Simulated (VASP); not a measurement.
# TlBi (Fm-3m) in VASP: settings compared

The runs below take TlBi through single point, with PBE, PBEsol.

Everything below comes from runs of VASP 6.6.1. Logs are shortened: lines on timing, memory, paths and dates and some standing lists are left out, and cuts for length are marked.

## 1. The cell of the first run

Symmetry: Fm-3m, No. 225, cubic system. Conventional cell: a = 6.379 Å, b = 6.379 Å, c = 6.379 Å, α = 90.00°, β = 90.00°, γ = 90.00°. Tl (site symmetry m-3m) has 6 Bi at 3.19 Å within 4.2 Å. Within 4.2 Å of Bi (site symmetry m-3m) lie 6 Tl at 3.19 Å.

## 2. Single point, PBE, non-collinear spin, zero start, spin-orbit coupling

File INCAR:

```
SYSTEM = TlBi
PREC     = Accurate       ! precision mode
ENCUT    = 500            ! plane-wave cutoff, eV
EDIFF    = 1E-6           ! SCF threshold, eV
ISMEAR   = -1             ! smearing method
SIGMA    = 0.02           ! smearing width, eV
LREAL    = .False.        ! projectors in reciprocal space
LASPH    = .True.         ! aspherical terms in the spheres
NELM     = 200            ! most SCF steps
ALGO     = Normal         ! electronic algorithm
ISIF     = 2              ! what is computed and relaxed
LWAVE    = .False.        ! write WAVECAR
LCHARG   = .False.        ! write CHGCAR
MAGMOM   = 0 0 0 0 0 0    ! initial moments
LORBIT   = 11             ! projections on sites
LSORBIT  = .True.         ! spin-orbit coupling
GGA_COMPAT= .False.      
LORBMOM  = .True.       
GGA      = PE             ! functional
NBANDS   = 40             ! bands
```

File KPOINTS:

```
regular mesh
0
Gamma
  4 4 4
  0 0 0
```

File POSCAR:

```
TlBi
1.0
    0.0000000000      3.1894653807      3.1894653807
    3.1894653807      0.0000000000      3.1894653807
    3.1894653807      3.1894653807      0.0000000000
Tl Bi
1 1
Direct
    0.0000000000      0.0000000000      0.0000000000
    0.5000000000      0.5000000000      0.5000000000
```

Potentials or basis: VASP PAW PBE potentials, release 64 (Tl_d, Bi_d).

On the command line:

```sh
$ cat potpaw_PBE.64/Tl_d/POTCAR potpaw_PBE.64/Bi_d/POTCAR > POTCAR
$ mpirun -np 1 vasp_ncl > vasp.out
```

OUTCAR:

```text
SYSTEM = TlBi
   PREC = Accurate
   ENCUT = 500
   EDIFF = 1E-6
   ISMEAR = -1
   LREAL = .False.
   LASPH = .True.
   NELM = 200
   ISIF = 2
   LORBIT = 11
   LSORBIT = .True.
   GGA = PE

 ion  position               nearest neighbor table
   1  0.000  0.000  0.000-   2 3.19   2 3.19   2 3.19   2 3.19   2 3.19   2 3.19
   2  0.500  0.500  0.500-   1 3.19   1 3.19   1 3.19   1 3.19   1 3.19   1 3.19

  LATTYP: Found a face centered cubic cell.
 ALAT       =     6.3789307614

  Lattice vectors:

 A1 = (   0.0000000000,   3.1894653807,   3.1894653807)
 A2 = (   3.1894653807,   0.0000000000,   3.1894653807)
 A3 = (   3.1894653807,   3.1894653807,   0.0000000000)

Analysis of symmetry for initial positions (statically):
=====================================================================
 Subroutine PRICEL returns:
 Original cell was already a primitive cell.

 Routine SETGRP: Setting up the symmetry group for a
 face centered cubic supercell.

 Subroutine GETGRP returns: Found 48 space group operations
 (whereof 48 operations were pure point group operations)
 out of a pool of 48 trial point group operations.

The static configuration has the point symmetry O_h .

Analysis of symmetry for dynamics (positions and initial velocities):
=====================================================================
 Subroutine PRICEL returns:
 Original cell was already a primitive cell.

 Routine SETGRP: Setting up the symmetry group for a
 face centered cubic supercell.

 Subroutine GETGRP returns: Found 48 space group operations
 (whereof 48 operations were pure point group operations)
 out of a pool of 48 trial point group operations.

The dynamic configuration has the point symmetry O_h .

Analysis of structural, dynamic, and magnetic symmetry:
=====================================================================
 Subroutine PRICEL returns:
 Original cell was already a primitive cell.

 Routine SETGRP: Setting up the symmetry group for a
 face centered cubic supercell.

 Subroutine GETGRP returns: Found 48 space group operations
 (whereof 48 operations were pure point group operations)
 out of a pool of 48 trial point group operations.

The overall configuration has the point symmetry O_h .

 Subroutine INISYM returns: Found 48 space group operations
 (whereof 48 operations are pure point group operations),
 and found     1 'primitive' translations

----------------------------------------------------------------------------------------

                                     Primitive cell

  volume of cell :      64.8909

  direct lattice vectors                    reciprocal lattice vectors
     0.000000000  3.189465381  3.189465381    -0.156766085  0.156766085  0.156766085
     3.189465381  0.000000000  3.189465381     0.156766085 -0.156766085  0.156766085
     3.189465381  3.189465381  0.000000000     0.156766085  0.156766085 -0.156766085

  length of vectors
     4.510585198  4.510585198  4.510585198     0.271526824  0.271526824  0.271526824

  position of ions in fractional coordinates (direct lattice)
     0.000000000  0.000000000  0.000000000
     0.500000000  0.500000000  0.500000000

  ion indices of the primitive-cell ions
   primitive index   ion index
                 1           1
                 2           2

----------------------------------------------------------------------------------------

 KPOINTS: regular mesh

Automatic generation of k-mesh.
 Grid dimensions read from file:
 generate k-points for:    4    4    4

 Generating k-lattice:

[... 75 lines left out ...]
  energy-cutoff  :      500.00
  volume of cell :       64.89
 maximum number of plane-waves:      3352
 NGX is ok and might be reduce to    36
   NGX = 17   NGY = 17   NGZ = 17

 number of electron      28.0000000 magnetization       0.0000000      0.0000000      0.0000000

 number of electron      28.0000004 magnetization      -0.0000000      0.0000000      0.0000000

 number of electron      28.0000004 magnetization       0.0000000     -0.0000000     -0.0000000

 Free energy of the ion-electron system (eV)
  ---------------------------------------------------
  ext. energy  EPLUGINS =         0.00000000
  ---------------------------------------------------
  free energy    TOTEN  =        -6.87730827 eV

  energy without entropy =       -6.87280443  energy(sigma->0) =       -6.87505635

 E-fermi :   5.8763     XC(G=0):  -9.6901

 val. band max:        5.8273594359   @ k =   0.5000   0.2500   0.0000
 cond. band min:       6.0032604984   @ k =   0.2500   0.2500   0.0000
 fundamental gap:      0.1759010624
 Fermi energy:         5.8762515252

 k-point     1 :       0.0000    0.0000    0.0000
  band No.  band energies     occupation
      1     -18.0632      1.00000
      2     -18.0632      1.00000
      3     -18.0632      1.00000
      4     -18.0632      1.00000
      5     -15.1067      1.00000
      6     -15.1067      1.00000
[... 333 lines left out ...]
     39      15.0124      0.00000
     40      15.0124      0.00000

------------------------ aborting loop because EDIFF is reached ----------------------------------------

  FORCE on cell =-STRESS in cart. coord.  units (eV):
  Direction    XX          YY          ZZ          XY          YZ          ZX
  --------------------------------------------------------------------------------------
  -------------------------------------------------------------------------------------
  Total        1.1557629      1.1557629      1.1557629      0.0000000      0.0000000      0.0000000
  in kB       28.5361675     28.5361675     28.5361675      0.0000000      0.0000000      0.0000000
  external PRESSURE =      28.5361675 kB  Pullay stress =       0.0000000 kB

 VOLUME and BASIS-vectors are now :
 -----------------------------------------------------------------------------
  energy-cutoff  :      500.00
  volume of cell :       64.89
      direct lattice vectors                 reciprocal lattice vectors
     0.000000000  3.189465381  3.189465381    -0.156766085  0.156766085  0.156766085
     3.189465381  0.000000000  3.189465381     0.156766085 -0.156766085  0.156766085
     3.189465381  3.189465381  0.000000000     0.156766085  0.156766085 -0.156766085

 POSITION                                       TOTAL-FORCE (eV/Angst)
 -----------------------------------------------------------------------------------
      0.00000      0.00000      0.00000        -0.000000     -0.000000      0.000000
      3.18947      3.18947      3.18947         0.000000      0.000000     -0.000000
 -----------------------------------------------------------------------------------
    total drift:                                0.000000      0.000000      0.000000

  FREE ENERGIE OF THE ION-ELECTRON SYSTEM (eV)
  ---------------------------------------------------
  free  energy   TOTEN  =        -6.8773082704 eV

  energy  without entropy=       -6.8728044332  energy(sigma->0) =       -6.87505635

 orbital moment (x)

 # of ion     p       d       tot
 ----------------------------------------
  1         0.000   0.000   0.000
  2        -0.000   0.000  -0.000
 ----------------------------------------
            0.000   0.000   0.000

 orbital moment (y)

 # of ion     p       d       tot
 ----------------------------------------
  1        -0.000  -0.000  -0.000
  2        -0.000  -0.000  -0.000
 ----------------------------------------
           -0.000  -0.000  -0.000

 orbital moment (z)

 # of ion     p       d       tot
 ----------------------------------------
  1         0.000   0.000   0.000
  2         0.000   0.000   0.000
 ----------------------------------------
            0.000   0.000   0.000

 Spin-Orbit-Coupling matrix elements

 Ion:    1  E_soc:     -0.5924559
 l=   1
     0.0000000    -0.0502142    -0.0502142
    -0.0502142     0.0000000    -0.0502142
    -0.0502142    -0.0502142     0.0000000
 l=   2
     0.0000000    -0.0101866     0.0000000    -0.0101866    -0.0383419
    -0.0101866     0.0000000    -0.0287564    -0.0101866    -0.0095855
     0.0000000    -0.0287564     0.0000000    -0.0287564     0.0000000
    -0.0101866    -0.0101866    -0.0287564     0.0000000    -0.0095855
    -0.0383419    -0.0095855     0.0000000    -0.0095855     0.0000000
 l=   3
     0.0000000     0.0000000     0.0000000     0.0000000     0.0000000     0.0000000     0.0000000
     0.0000000     0.0000000     0.0000000     0.0000000     0.0000000     0.0000000     0.0000000
     0.0000000     0.0000000     0.0000000     0.0000000     0.0000000     0.0000000     0.0000000
     0.0000000     0.0000000     0.0000000     0.0000000     0.0000000     0.0000000     0.0000000
     0.0000000     0.0000000     0.0000000     0.0000000     0.0000000     0.0000000     0.0000000
     0.0000000     0.0000000     0.0000000     0.0000000     0.0000000     0.0000000     0.0000000
     0.0000000     0.0000000     0.0000000     0.0000000     0.0000000     0.0000000     0.0000000

 Ion:    2  E_soc:     -1.9111917
 l=   1
     0.0000000    -0.2525421    -0.2525421
    -0.2525421     0.0000000    -0.2525421
    -0.2525421    -0.2525421     0.0000000
 l=   2
     0.0000000    -0.0132495     0.0000000    -0.0132495    -0.0527403
    -0.0132495     0.0000000    -0.0395552    -0.0132495    -0.0131851
     0.0000000    -0.0395552     0.0000000    -0.0395552     0.0000000
    -0.0132495    -0.0132495    -0.0395552     0.0000000    -0.0131851
    -0.0527403    -0.0131851     0.0000000    -0.0131851     0.0000000
 l=   3
     0.0000000     0.0000000     0.0000000     0.0000000     0.0000000     0.0000000     0.0000000
     0.0000000     0.0000000     0.0000000     0.0000000     0.0000000     0.0000000     0.0000000
     0.0000000     0.0000000     0.0000000     0.0000000     0.0000000     0.0000000     0.0000000
     0.0000000     0.0000000     0.0000000     0.0000000     0.0000000     0.0000000     0.0000000
     0.0000000     0.0000000     0.0000000     0.0000000     0.0000000     0.0000000     0.0000000
     0.0000000     0.0000000     0.0000000     0.0000000     0.0000000     0.0000000     0.0000000
     0.0000000     0.0000000     0.0000000     0.0000000     0.0000000     0.0000000     0.0000000

 total charge

# of ion       s       p       d       tot
------------------------------------------
    1        1.142   0.475   9.636  11.253
    2        1.518   1.365   9.909  12.792
--------------------------------------------------
tot          2.660   1.840  19.545  24.046

 magnetization (x)

# of ion       s       p       d       tot
------------------------------------------
    1        0.000  -0.000   0.000   0.000
    2       -0.000   0.000  -0.000  -0.000
--------------------------------------------------
tot         -0.000   0.000  -0.000  -0.000

 magnetization (y)

# of ion       s       p       d       tot
------------------------------------------
    1        0.000  -0.000   0.000  -0.000
    2        0.000   0.000  -0.000   0.000
--------------------------------------------------
tot          0.000   0.000  -0.000   0.000

 magnetization (z)

# of ion       s       p       d       tot
------------------------------------------
    1        0.000  -0.000   0.000   0.000
    2       -0.000   0.000  -0.000  -0.000
--------------------------------------------------
tot          0.000   0.000  -0.000  -0.000
```

It took 48 s on 1 thread of Intel Xeon 8481C, shared host; peak memory 0.39 GiB.

Results:

| Quantity | Value |
| --- | --- |
| Free energy | -6.8773 eV |
| Pressure | 2.9 GPa |
| Net moment | 0.00 μB per cell |
| Valence electrons inside the program's atomic spheres | Tl 11.25; Bi 12.79 |

Moments on the atoms (μB; x, y, z):
```
Tl  0.00 0.00 0.00
Bi  0.00 0.00 0.00
```

Caveat: the k points lie up to 0.43 Å⁻¹ apart; the structure was generated, so it needn't be the stable form of TlBi.

## 3. Single point, PBEsol

File INCAR:

```
SYSTEM = TlBi
PREC = Accurate
ENCUT = 500
EDIFF = 1E-6
ISMEAR = -1
SIGMA = 0.02
LREAL = .FALSE.
LASPH = .TRUE.
NELM = 120
ALGO = Normal
ISIF = 2
LWAVE = .FALSE.
LCHARG = .TRUE.
GGA = PS
LELF = .TRUE.
LVHAR = .TRUE.
NBANDS = 21
GGA_COMPAT = .FALSE.
```

File KPOINTS:

```
regular mesh
0
G
  4 4 4
  0 0 0
```

POSCAR is that of step 2.

Potentials or basis: VASP PAW PBE potentials, release 64 (Tl_d, Bi_d).

On the command line:

```sh
$ cat potpaw_PBE.64/Tl_d/POTCAR potpaw_PBE.64/Bi_d/POTCAR > POTCAR
$ mpirun -np 1 vasp_std > vasp.out
```

It took 18 s on 1 thread of Intel Xeon 8481C, shared host; peak memory 0.2 GiB.

It converged, with:

```yaml
Free_energy: -6.5137 eV
Pressure: -1.0 GPa
Band_gap_on_the_k_mesh: zero (bands 14 and 15 overlap by 2.55 eV)
```

Levels at points of the mesh, in eV from the Fermi level:
| k point | band 12 | band 13 | band 14 | band 15 | band 16 | band 17 |
| --- | --- | --- | --- | --- | --- | --- |
| (0.00, 0.00, 0.00) | -3.54 | -0.19 | -0.19 | -0.19 | 5.49 | 5.49 |
| (0.50, 0.00, 0.00) | -7.15 | 0.45 | 0.45 | 1.38 | 1.86 | 2.49 |
| (0.50, 0.50, 0.00) | -5.15 | -4.22 | -2.10 | -2.10 | 3.64 | 7.56 |

Caveat: the k points lie up to 0.43 Å⁻¹ apart, too coarse for converged energies and pressures of a metal; the structure was generated, so it needn't be the stable form of TlBi; the PAW data sets were made with another functional, which shifts forces and pressure a little; spin-orbit coupling is left out, which moves the levels of the heavy elements.

The gap in the log of VASP goes by the Fermi energy; the results here count the filled bands.